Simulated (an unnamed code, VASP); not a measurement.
**Cross-check of Te2Pt between VASP and the unnamed code**

Wanted: the spread between two codes on one cell, functional and k mesh. The cell is taken from a series of runs on this material, whose earlier steps may have relaxed, scaled, displaced or heated it; both programs get it as it stands.

Program: the unnamed code. Level of theory: plane waves, with VASP 6.6.1 beside it; HSE06. Results are calculated unless marked as measured.

## Step 1: The starting structure

The cell holds 3 atoms: 1 Pt and 2 Te. Its edges and angles: a = 3.977 Å, b = 3.977 Å, c = 28.800 Å, α = 90.0°, β = 90.0°, γ = 120.0°. Vacuum lies along c.

## Step 2: unnamed code: single point, HSE06

The unnamed code runs on its PAW soft_1 files.

A single point takes one fixed geometry, so differences don't come from the geometry; what else differs is listed under the comparison.

input.yaml reads:

```yaml
crystal:
  lattice:
    - [3.9773161127, 0.0, 0.0]
    - [-1.9886580564, 3.4444567925, 0.0]
    - [0.0, 0.0, 28.8]
  atoms:
    - { symbol: Pt, position: [0.0, 0.0, 0.5] }
    - { symbol: Te, position: [0.3333333333, 0.6666666667, 0.5488062628] }
    - { symbol: Te, position: [0.6666666667, 0.3333333333, 0.4511937372] }
  periodic: [true, true, false]
kpoints:
  mp_grid: { grid: [3, 3, 1] }
  band_path:
    path:
      - [0.0, 0.0, 0.0]
      - [0.5, 0.0, 0.0]
      - [0.3333333333, 0.3333333333, 0.0]
      - [0.2333333333, 0.2333333333, 0.0]
      - [0.2, 0.0, 0.0]
    npoints: 1
hamiltonian:
  xc: hse06
  pseudopotentials: { kind: paw, paw: { folder: soft_1 } }
scf:
  occupations: { method: fixed }
  n_extra_bands: 5
output:
  eigenvalues: true
  write_density: true
  write_potential: true
  elf: true
  volumetric_format: npy
```

On the command line:

```bash
$ dft run input.yaml --threads 4 --pin off --max-ram 17510MiB --backend cpu --events-out ev --progress --plain --runs-dir out
```

Numbers of over 12 decimals in the logs are rounded to 6 here.

Output:

```text
scf.n_extra_bands = 5 over 25 filled bands (N_el = 50.0): the run solves 30 bands
Engine: dft, aarch64-unknown-linux-gnu
Pseudopotentials: kind: paw
Pseudopotential: Pt, paw, valence charge 18, recommended cutoff 420 eV (normal), soft_1/Pt.paw
Pseudopotential: Te, paw, valence charge 16, recommended cutoff 420 eV (normal), soft_1/Te.paw
Functional definition: HSE06
  parameter a = 0.25
  parameter omega = 0.11/bohr
  exchange = pbe_x - a*pbe_x_sr(omega) + a*exact_x_sr(omega)
  correlation = pbe_c
davidson cushion auto → on  (no smearing: the cushion is to keep the highest requested band from converging to the state above it; pin scf.eigensolver.cushion to override)
Crystal: 3 atoms, lattice volume = 394.551 Å³
Basis set: ecut = 420 eV, 7789 PW (Γ)
Bands: 30, of which v1, the nominal top of the filled ones, is band 25 counted from 1 (24 counted from 0)
Symmetry: 12 space group operations
Space group: P-3m1 (ITA 164), of the structure as read, at distance tolerance 7.3e-5 Å
k-points: 3 of 9
Non-local potential: Pt, projectors of the file, l = 0: 3, l = 1: 2, l = 2: 2, l = 3: 1
Non-local potential: Te, projectors of the file, l = 0: 2, l = 1: 2, l = 2: 2, l = 3: 1
PAW form: soft (Blöchl's): semilocal exchange-correlation on the pseudo side does not see the compensation charge
PAW frozen core: Pt, regenerated for the run's functional, and the local potential with it (the file was generated under x = pbe(κ = 0.804, μ = 0.219515), c = pbe(β = 0.066725))
PAW frozen core: Te, regenerated for the run's functional, and the local potential with it (the file was generated under x = pbe(κ = 0.804, μ = 0.219515), c = pbe(β = 0.066725))
PAW one-centre angular grid: Pt, 590 points (default); XC on 64 Gauss nodes
PAW one-centre angular grid: Te, 590 points (default); XC on 64 Gauss nodes
Initial density: superposition of atomic densities (neutral atoms: chi_scale 0, normalization atom)
Initial wavefunctions: pseudopotential atomic-orbital guess
Functional: x = pbe(κ = 0.804, μ = 0.219515), c = pbe(β = 0.066725), warm-up for x = pbe(κ = 0.804, μ = 0.219515) + 0.25 (exact − pbe) at short range (hse, ω = 0.207870 Å⁻¹), c = pbe(β = 0.066725); HSE06 as pw.x's `hse` composes it (authors' and Libxc's form: `xc: wpbeh`)
iter 1 solved again at ethr=4.73e-3 eV; its pass at ethr=1.00e-1 eV (dr2=2.36e0 eV) is discarded
SCF iter   1: F=—  HF=-26486.479003 eV  |F-HF|=—  |Δ(HF+E_count)|=         —  Δρ=2.56e-2  dr2=2.46e0  ethr=4.73e-3  ⟨swp⟩=8.7  Hψ=519  notcnv=0
preconditioner: auto → none  [insulator: Δε(μ)=1.367 eV  Ē_g=8.301 eV  n_scr=46 (ndim 8)  ℏωp=8.8 eV  f_vac=0.760]
SCF iter   2: F=—  HF=-26486.772324 eV  |F-HF|=—  |Δ(HF+E_count)|=   2.93e-1  Δρ=2.13e-2  dr2=4.17e0  ethr=4.73e-3  ⟨swp⟩=4.0  Hψ=257  notcnv=0
iter 3 solved again at ethr=1.85e-4 eV; its pass at ethr=4.73e-3 eV (dr2=9.27e-2 eV) is discarded
SCF iter   3: F=—  HF=-26486.010557 eV  |F-HF|=—  |Δ(HF+E_count)|=   7.62e-1  Δρ=7.26e-3  dr2=9.39e-2  ethr=1.85e-4  ⟨swp⟩=4.3  Hψ=446  notcnv=0
SCF iter   4: F=—  HF=-26485.998933 eV  |F-HF|=—  |Δ(HF+E_count)|=   1.16e-2  Δρ=2.59e-3  dr2=1.10e-2  ethr=1.85e-4  ⟨swp⟩=2.0  Hψ=198  notcnv=0
SCF iter   5: F=—  HF=-26485.999067 eV  |F-HF|=—  |Δ(HF+E_count)|=   1.34e-4  Δρ=5.71e-4  dr2=6.21e-4  ethr=2.21e-5  ⟨swp⟩=4.3  Hψ=254  notcnv=0
SCF iter   6: F=-26485.998975 eV  HF=-26485.998997 eV  |F-HF|=2.13e-5  |Δ(HF+E_count)|=   7.03e-5  Δρ=1.61e-4  dr2=4.54e-5  ethr=1.24e-6  ⟨swp⟩=4.3  Hψ=279  notcnv=0
SCF 1 stopped early in 6 iterations: F = -26485.998975 eV  dr2 = 4.54e-5
  greatest PAW one-centre occupation: 1.000 electrons in one spin orbital (limit 2), on the Pt atom at site 0 (counted from 0), in its partial waves of l = 0
Initial density: handed on by an earlier stage of this run
Initial wavefunctions: those handed on with the density
Functional: x = pbe(κ = 0.804, μ = 0.219515) + 0.25 (exact − pbe) at short range (hse, ω = 0.207870 Å⁻¹), c = pbe(β = 0.066725); HSE06 as pw.x's `hse` composes it (authors' and Libxc's form: `xc: wpbeh`)
Exchange kernel: α = 0.2500, screened, ω = 0.2079 Å⁻¹, Wigner–Seitz truncation, v(0) = 987.0295 eV·Å³, q-mesh 3×3×1, nearest image of the exchange supercell L = 11.93 Å, pair-density grid 18×18×128, without the augmentation charges, whose exchange is taken in its separable form by FFT convolution over the k-point mesh (sized by the pseudopotential files, 24×24×200 at the most), smooth part of the exact exchange by density-matrix convolution
Frozen-core exchange: fock
SCF iter   1: F=—  HF=-26497.137542 eV  |F-HF|=—  |Δ(HF+E_count)|=         —  Δρ=2.62e-3  dr2=3.64e-2  ethr=9.08e-7  ⟨swp⟩=12.0  Hψ=481  notcnv=0
preconditioner: auto → none  [insulator: Δε(μ)=1.390 eV  Ē_g=9.497 eV  n_scr=46 (ndim 8)  ℏωp=8.8 eV  f_vac=0.765]
SCF iter   2: F=—  HF=-26497.129649 eV  |F-HF|=—  |Δ(HF+E_count)|=   7.89e-3  Δρ=8.73e-4  dr2=1.86e-3  ethr=9.08e-7  ⟨swp⟩=4.3  Hψ=338  notcnv=0
SCF iter   3: F=—  HF=-26497.139595 eV  |F-HF|=—  |Δ(HF+E_count)|=   9.95e-3  Δρ=4.50e-4  dr2=4.90e-4  ethr=9.08e-7  ⟨swp⟩=5.3  Hψ=344  notcnv=0
SCF iter   4: F=—  HF=-26497.139490 eV  |F-HF|=—  |Δ(HF+E_count)|=   1.05e-4  Δρ=6.80e-5  dr2=8.74e-5  ethr=9.08e-7  ⟨swp⟩=2.7  Hψ=202  notcnv=0
SCF iter   5: F=—  HF=-26497.139805 eV  |F-HF|=—  |Δ(HF+E_count)|=   3.15e-4  Δρ=1.07e-4  dr2=4.69e-5  ethr=6.64e-8  ⟨swp⟩=5.3  Hψ=333  notcnv=0
SCF iter   6: F=-26497.139796 eV  HF=-26497.139796 eV  |F-HF|=2.01e-7  |Δ(HF+E_count)|=   9.22e-6  Δρ=6.37e-6  dr2=4.00e-6  ethr=6.64e-8  ⟨swp⟩=3.0  Hψ=228  notcnv=0
SCF 2 stopped early in 6 iterations: F = -26497.139796 eV  dr2 = 4.00e-6
hybrid outer 1: dexx = +1.207e-2 eV, tail = 7.14e-5 eV
Exchange kernel: α = 0.2500, screened, ω = 0.2079 Å⁻¹, Wigner–Seitz truncation, v(0) = 987.0295 eV·Å³, q-mesh 3×3×1, nearest image of the exchange supercell L = 11.93 Å, pair-density grid 18×18×128, without the augmentation charges, whose exchange is taken in its separable form by FFT convolution over the k-point mesh (sized by the pseudopotential files, 24×24×200 at the most), smooth part of the exact exchange by density-matrix convolution
Frozen-core exchange: fock
SCF iter   1: F=—  HF=-26497.139768 eV  |F-HF|=—  |Δ(HF+E_count)|=         —  Δρ=3.55e-5  dr2=2.22e-6  ethr=7.14e-7  ⟨swp⟩=3.3  Hψ=215  notcnv=0
preconditioner: auto → none  [insulator: Δε(μ)=1.458 eV  Ē_g=9.485 eV  n_scr=46 (ndim 8)  ℏωp=8.8 eV  f_vac=0.765]
SCF iter   2: F=—  HF=-26497.139770 eV  |F-HF|=—  |Δ(HF+E_count)|=   1.99e-6  Δρ=1.53e-5  dr2=5.55e-7  ethr=3.90e-9  ⟨swp⟩=5.3  Hψ=308  notcnv=0
iter 3 solved again at ethr=8.98e-11 eV; its pass at ethr=9.06e-10 eV (dr2=4.49e-8 eV) is discarded
SCF iter   3: F=-26497.139770 eV  HF=-26497.139770 eV  |F-HF|=1.41e-8  |Δ(HF+E_count)|=   1.38e-7  Δρ=5.63e-6  dr2=5.66e-8  ethr=8.98e-11  ⟨swp⟩=3.7  Hψ=437  notcnv=0  defer=1
SCF 3 converged in 3 iterations: F = -26497.139770 eV  dr2 = 5.66e-8
hybrid outer 2: dexx = +2.087e-6 eV, tail = 1.79e-7 eV, Δε = 2.03e-3 eV (about 1.32e-4 eV left of the loop's levels)
NSCF: frozen V_eff on 5 k-points
WARN: The output density's exchange-correlation potential varies sharply where the density is thin. Do not read a vacuum level from v_tot or v_xc, or from such a field of the output density. On a cell that repeats whose density bears no net charge and no dipole along the vacuum's axis use v_es (v_loc + v_h of the components); under efield.dipole_correction with no amplitude use v_es + v_field, which holds any externa [...]
hybrid SCF converged: 2 outer / 9 inner (+6 warm-up), last move |dexx| = 2.09e-6 eV, tail = 1.79e-7 eV
Stability not checked: this state was not tested for a lower state beside it, because the functional holds exact exchange (a hybrid, or Hartree-Fock), whose exchange loop this test does not read (fock_operator; see scf.lower_state_search)
Free energy (F): -26497.139771 eV
Frozen-core exchange: fock
Harris-Foulkes:  -26497.139771 eV  (|F-HF|=1.41e-8)
Internal energy: -26497.139771 eV  (E = F + TS)
E sigma→0 (E₀):  -26497.139771 eV
Fermi energy:    -4.868236 eV
--- Per-component energies (eV) ---
  E_band       = -1696.361118
  E_kinetic    = 940.060941
  E_local      = -100687.604695  (includes V_loc(G=0)·N_el)
  E_nonlocal   = 332.217638
  E_hartree    = 49707.788215
  E_xc         = -382.448113
  E_vxc        = -378.668864  (∫ρ·V_xc dr)
  E_exx        = -154.254509  (= α·E_x^exact, valence–valence)
  E_paw        = -18777.596659  (= ΣΔE_a)
  E_vpaw       = -1009.419768  (= ΣTr[D̂ρ^β])
  E_aug_tail   = 0.001262  (compensation charges beyond the density's cutoff)
  E_ewald      = 42527.085687
  E_core_change = -2.389537  (= ΣΔE_core)
  E_smearing   = -0.000000  (= −TS)
  E_closure    = 0.000000  (closes the sum)
  Σ components = -26497.139771   (vs F -26497.139771, Δ=0.00e0)
--- Band table (eV) ---
  k-point 0: bands = [... 21 lower, -7.3745, -5.6403, -4.8682, -4.8682, -2.0246, -2.0246, -0.6512, -0.3693, ... 1 higher]
  k-point 1: bands = [... 21 lower, -8.3648, -7.2905, -6.3708, -6.0773, -3.2532, -2.3786, -0.8189, 0.7888, ... 1 higher]
  k-point 2: bands = [... 21 lower, -8.9056, -7.7374, -7.0557, -7.0557, -3.4103, -3.4103, 0.2061, 2.2529, ... 1 higher]
  the weakly bound empty levels are not read free of the cell's end (exact_exchange)
```

Run time: 85 s. Hardware: 4 threads of Arm Neoverse N1, shared host; peak memory 2.4 GiB.

## Step 3: VASP: single point, HSE06

The same cell, functional and mesh now go to VASP, with its own data sets.

Lines of VASP's logs that name or quote its potential files are left out.

The run reads the wave functions of an earlier VASP run, which isn't shown here.

INCAR reads:

```
SYSTEM = Te2Pt
PREC = Accurate
ENCUT = 400
EDIFF = 1E-06
NELM = 100
ISMEAR = 0
SIGMA = 0.01
LREAL = .FALSE.
ALGO = Normal
LHFCALC = .TRUE.
AEXX = 0.25
GGA = PE
HFSCREEN = 0.208
LASPH = .TRUE.
NBANDS = 17
PRECFOCK = Fast
LORBIT = 11
LWAVE = .FALSE.
LCHARG = .FALSE.
NCORE = 8
ISIF = 2
LDIPOL = .TRUE.
IDIPOL = 3
DIPOL = 0.5 0.5 0.5
LVHAR = .TRUE.
```

POSCAR reads:

```
Te2Pt
1.0
    3.9773161127      0.0000000000      0.0000000000
   -1.9886580564      3.4444567925      0.0000000000
    0.0000000000      0.0000000000     28.8000000000
Pt Te
1 2
Direct
    0.0000000000      0.0000000000      0.5000000000
    0.3333333333      0.6666666667      0.5488062628
    0.6666666667      0.3333333333      0.4511937372
```

KPOINTS reads:

```
Automatic mesh
0
Gamma
3 3 1
0 0 0
```

The projector-augmented-wave data sets are Pt and Te (PBE family, release 64).

On the command line:

```bash
$ mpirun -np 8 vasp_std
```

Output:

```text
[banner, memory and clock lines left out]
running    8 mpi-ranks, on    1 nodes
 distrk:  each k-point on    8 cores,    1 groups
 distr:  one band on    8 cores,    1 groups

 POSCAR found type information on POSCAR PtTe
 POSCAR found :  2 types and       3 ions
|                                                                             |
|           W    W    AA    RRRRR   N    N  II  N    N   GGGG   !!!           |
|           W    W   A  A   R    R  NN   N  II  NN   N  G    G  !!!           |
|           W    W  A    A  R    R  N N  N  II  N N  N  G       !!!           |
|           W WW W  AAAAAA  RRRRR   N  N N  II  N  N N  G  GGG   !            |
|           WW  WW  A    A  R   R   N   NN  II  N   NN  G    G                |
|           W    W  A    A  R    R  N    N  II  N    N   GGGG   !!!           |
|                                                                             |
|     For optimal performance we recommend to set                             |
|       NCORE = 2 up to number-of-cores-per-socket                            |
|     NCORE specifies how many cores store one orbital (NPAR=cpu/NCORE).      |
|     This setting can greatly improve the performance of VASP for DFT.       |
|     The default, NCORE=1 might be grossly inefficient on modern             |
|     multi-core architectures or massively parallel machines. Do your        |
|     Unfortunately you need to use the default for GW and RPA                |
|     calculations (for HF NCORE is supported but not extensively tested      |
|     yet).                                                                   |
|                                                                             |

 LDA part: xc-table for (Slater+PW92), standard interpolation
 found WAVECAR, reading the header
 POSCAR, INCAR and KPOINTS ok, starting setup
 FFT: planning ... GRIDC
 FFT: planning ... GRID_SOFT
 FFT: planning ... GRID
 reading WAVECAR
 the WAVECAR file was read successfully
 initial charge from wavefunction
 entering main loop
       N       E                     dE             d eps       ncg     rms          rms(c)
DAV:   1    -0.164110994891E+02   -0.16411E+02   -0.20158E+00   104   0.987E+00    0.159E+01
DAV:   2    -0.164169384893E+02   -0.58390E-02   -0.70155E-02   129   0.226E+00    0.993E+00
DAV:   3    -0.164186526634E+02   -0.17142E-02   -0.76456E-03   138   0.517E-01    0.643E+00
DAV:   4    -0.164181098991E+02    0.54276E-03   -0.17083E-03   122   0.382E-01    0.391E+00
DAV:   5    -0.164193779062E+02   -0.12680E-02   -0.23155E-03   123   0.157E-01    0.235E+00
DAV:   6    -0.164181659343E+02    0.12120E-02   -0.21364E-03   122   0.152E-01    0.140E+00
DAV:   7    -0.164181573550E+02    0.85793E-05   -0.18897E-05   123   0.217E-02    0.846E-01
DAV:   8    -0.164181525045E+02    0.48505E-05   -0.38084E-06   123   0.170E-02    0.508E-01
DAV:   9    -0.164181695288E+02   -0.17024E-04   -0.11441E-06   106   0.572E-03    0.303E-01
DAV:  10    -0.164181599522E+02    0.95766E-05   -0.46036E-07   114   0.497E-03    0.181E-01
DAV:  11    -0.164181606906E+02   -0.73831E-06   -0.11780E-07   106   0.203E-03
   1 F= -.16418161E+02 E0= -.16418161E+02  d E =-.738346E-51
```

Parts of OUTCAR (step 3):

```text
ion  position               nearest neighbor table
   1  0.000  0.000  0.500-   2 2.69   3 2.69   3 2.69   2 2.69   3 2.69   2 2.69
   2  0.333  0.667  0.549-   1 2.69   1 2.69   1 2.69   3 3.63   3 3.63   3 3.63
   3  0.667  0.333  0.451-   1 2.69   1 2.69   1 2.69   2 3.63   2 3.63   2 3.63

  LATTYP: Found a hexagonal cell.
 ALAT       =     3.9773161127
 C/A-ratio  =     7.2410638692

 Subroutine GETGRP returns: Found 12 space group operations
 (whereof 12 operations were pure point group operations)

The static configuration has the point symmetry D_3d.

 Found      3 irreducible k-points:

   k-points           NKPTS =      3   k-points in BZ     NKDIM =      9   number of bands    NBANDS=     17

   dimension x,y,z NGX =    28 NGY =   28 NGZ =  192
   dimension x,y,z NGXF=    56 NGYF=   56 NGZF=  384

   ENCUT  =  400.0 eV  29.40 Ry    5.42 a.u.   6.49  6.49 46.97*2*pi/ulx,y,z

   NELECT =      22.0000    total number of electrons

 k-points in reciprocal lattice and weights: Automatic mesh
   0.00000000  0.00000000  0.00000000       0.111
   0.33333333  0.00000000  0.00000000       0.667
   0.33333333  0.33333333  0.00000000       0.222

  exchange ACFDT corr.  =         0.00000000  see jH, gK, PRB 81, 115126

 dipolmoment           0.000000      0.000000      0.000000 electrons x Angstroem

 average (electrostatic) potential at core
       1 -71.6366       2 -93.0801       3 -93.0801

 E-fermi :  -2.4055

 k-point     1 :       0.0000    0.0000    0.0000
  band No.  band energies     occupation
    ...
      7      -6.7068      2.00000
      8      -5.0109      2.00000
      9      -3.2950      2.00000
     10      -2.5109      2.00000
     11      -2.5109      2.00000
     12       0.3389      0.00000
     13       0.3389      0.00000
     14       1.6308      0.00000
     15       1.9321      0.00000
     16       2.3069      0.00000
    ...

 k-point     2 :       0.3333    0.0000    0.0000
  band No.  band energies     occupation
    ...
      7      -6.7930      2.00000
      8      -5.9995      2.00000
      9      -4.9323      2.00000
     10      -4.0168      2.00000
     11      -3.7192      2.00000
     12      -0.9220      0.00000
     13      -0.0125      0.00000
     14       1.5255      0.00000
     15       3.1036      0.00000
     16       3.2798      0.00000
    ...

 k-point     3 :       0.3333    0.3333    0.0000
  band No.  band energies     occupation
    ...
      7      -6.8525      2.00000
      8      -6.5254      2.00000
      9      -5.3788      2.00000
     10      -4.6987      2.00000
     11      -4.6987      2.00000
     12      -1.0569      0.00000
     13      -1.0569      0.00000
     14       2.5720      0.00000
     15       4.5638      0.00000
     16       4.5638      0.00000
    ...

  Total       -1.1288504     -1.1288504     -1.4438651      0.0000000      0.0000000      0.0000000
  in kB       -4.5839898     -4.5839898     -5.8631888      0.0000000      0.0000000      0.0000000
  external PRESSURE =      -5.0103895 kB  Pullay stress =       0.0000000 kB

  energy-cutoff  :      400.00
  volume of cell :      394.55
      direct lattice vectors                 reciprocal lattice vectors
     3.977316113  0.000000000  0.000000000     0.251425829  0.145160770  0.000000000
    -1.988658056  3.444456793  0.000000000     0.000000000  0.290321540  0.000000000
     0.000000000  0.000000000 28.800000000     0.000000000  0.000000000  0.034722222

 POSITION                                       TOTAL-FORCE (eV/Angst)
 -----------------------------------------------------------------------------------
      0.00000      0.00000     14.40000         0.000000      0.000000      0.000000
     -0.00000      2.29630     15.80562        -0.000000      0.000000     -0.512659
      1.98866      1.14815     12.99438         0.000000     -0.000000      0.512659
 -----------------------------------------------------------------------------------
    total drift:                                0.000062      0.000041      0.000078

  FREE ENERGIE OF THE ION-ELECTRON SYSTEM (eV)
  ---------------------------------------------------
  free  energy   TOTEN  =       -16.4181606906 eV

  energy  without entropy=      -16.4181606906  energy(sigma->0) =      -16.41816069

 vacuum level on the upper side and lower side of the slab         2.373         2.373

 total charge
# of ion       s       p       d       tot
------------------------------------------
    1        0.695   0.674   8.083   9.452
    2        1.346   2.027   0.053   3.426
    3        1.346   2.027   0.053   3.426
--------------------------------------------------
tot          3.387   4.727   8.190  16.304
```

The k-mesh is coarse for exact exchange; levels may shift by about 0.1 eV on a finer one.

## Step 4: Differences

Known differences besides the potentials themselves: exact exchange at q = 0 is treated differently, which shows on coarse meshes; VASP keeps PBE cores, the unnamed code makes them for the functional; fixed occupations in the unnamed code, narrow Gaussian smearing in VASP; the unnamed code cuts the interaction across the vacuum, VASP repeats the sheet with a dipole correction (LDIPOL); the data sets hold 50 valence electrons in the unnamed code (on its PAW soft_1 files) and 22 in VASP; the cutoff is 420 eV in the unnamed code and 400 eV in VASP; VASP takes a coarser grid for exact exchange (PRECFOCK = Fast). Total energies have different zeros and are not compared.

Compared:

```
              quantity  unnamed  VASP  difference
gap on the k mesh (eV)   1.458  1.454      +0.004
```

A gap on the mesh is an upper bound, since the band edges may lie between its points; neither run holds spin-orbit coupling, which can move the band edges of a compound of Pt. Where the cell holds vacuum, a pressure given here is an average over it and none of the material.

## Step 5: Results

```json
{
  "difference in gap on the k mesh (single point, HSE06)": "0.0039 eV"
}
```

In words: The difference in gap on the k mesh is 0.0039 eV (single point, HSE06), within the 0.08 eV picked in this series as the mark of a large difference. The data sets hold unlike numbers of valence electrons (50 in the unnamed code and 22 in VASP), so part of the differences may come from the potentials. Such differences can come from data sets, numerical settings and the points named under the comparisons, not from the functional's error against experiment.

[Lines on the potential files, build, host, timing and source positions are cut from VASP's logs without a mark.]

[Logs are printed without paths, hosts, clocks, repeated set-up lines and the standing remarks that a program may print on its own settings, such as how far it seeks lower states.]

[Hosts, paths, dates, database ids (printed as entryN), source tags and the programs' standing remarks are cut or masked in the printed files.]

[VASP runs that did not converge can be left out without a line of their own.]
